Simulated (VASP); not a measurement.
Here is the system:

```xyz
2
Lattice="0.0000 2.2725 2.2725 2.2725 0.0000 2.2725 2.2725 2.2725 0.0000" Properties=species:S:1:pos:R:3 pbc="T T T"
Nb     0.0000     0.0000     0.0000
C      2.2725     2.2725     2.2725
```

The numbers are results of PBE GGA with D4 dispersion, VASP's PBE PAW potentials (set 64) (plane waves; VASP), not measurements. Settings: 520 eV cut-off, 14×14×14 Γ-centred mesh, first-order Methfessel-Paxton smearing of 0.10 eV, potentials Nb_sv C.

### Question
Give the stress tensor in GPa (positive for a compressed cell).

### Answer

```
-16.01    0.00    0.00
  0.00  -16.01    0.00
  0.00    0.00  -16.01
```
The pressure is its mean diagonal, -16.01 GPa.

The compound is NbC in the rock salt structure. This cell is one point of a volume scan, at 1.06 of the reference volume. The electron count is odd and the run is not spin-polarised, which forces a metal.
